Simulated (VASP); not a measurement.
These are LDA (Ceperley-Alder, Perdew-Zunger), VASP's LDA PAW potentials (set 64) (plane waves; VASP) values and carry that method's errors.

A VASP calculation is set up with these files.

### KPOINTS
```
kpoints
0
gamma
  13 13 13
```

### POSCAR
```
FeAl
1
    2.7921621015    -0.0000000000     0.0000000000
   -0.0000000000     2.7921621015     0.0000000000
    0.0000000000    -0.0000000000     2.7921621015
Al Fe
1 1
Direct
  0.5000000000   0.5000000000   0.5000000000
  0.0000000000   0.0000000000   0.0000000000
```

### INCAR
```
! general
SYSTEM  = FeAl
PREC    = Accurate
ENCUT   = 500
LREAL   = .False.   ! projection in real space or not
LASPH   = .True.

! electronic loop
EDIFF   = 1E-6   ! SCF stop (eV)
NELM    = 100   ! most electronic steps
ALGO    = Normal
LMAXMIX = 4

! smearing
ISMEAR  = 1   ! Methfessel-Paxton
SIGMA   = 0.1   ! width (eV)

! ions
IBRION  = 2   ! conjugate gradients
NSW     = 40
ISIF    = 3   ! ions, shape and volume
EDIFFG  = -0.02
PSTRESS = 50   ! kbar

! output
LWAVE   = .False.
LCHARG  = .False.
```

POTCAR, in this order: Al Fe (LDA.64 set). Program: vasp_std.

Question: Predict the energy per atom (σ→0), band gap (on the k-mesh).

Answer: 
```
Quantity                                                    Result
------------------------  ----------------------------------------
energy per atom (σ→0)                               -7.150 eV/atom
band gap (on the k-mesh)  none (metal, semimetal or under 0.01 eV)
```

File OSZICAR:
```
...
DAV:   6    -0.174908820927E+02   -0.12872E+01   -0.63187E+01  1708   0.136E+02    0.155E+01
DAV:   7    -0.143666303223E+02    0.31243E+01   -0.29787E+01  1704   0.841E+01    0.254E+00
DAV:   8    -0.143168013297E+02    0.49829E-01   -0.21856E-01  1852   0.643E+00    0.129E+00
DAV:   9    -0.142997811302E+02    0.17020E-01   -0.36506E-02  1966   0.285E+00    0.311E-01
DAV:  10    -0.142994230834E+02    0.35805E-03   -0.58807E-04  1888   0.372E-01    0.164E-01
DAV:  11    -0.142993916348E+02    0.31449E-04   -0.26176E-05  1629   0.432E-02    0.984E-03
DAV:  12    -0.142993910412E+02    0.59365E-06   -0.16328E-06  1180   0.193E-02
   1 F= -.13620060E+02 E0= -.13619945E+02  d E =-.136201E+02
```

The compound is FeAl in the CsCl type structure. It was relaxed first under an external pressure of 5 GPa. F and E0 on the last line of OSZICAR include the pressure–volume term from PSTRESS; the energy per atom in the answer leaves it out. The run is not spin-polarised, so no magnetic state was tried. The electron count is odd and the run is not spin-polarised, which forces a metal.
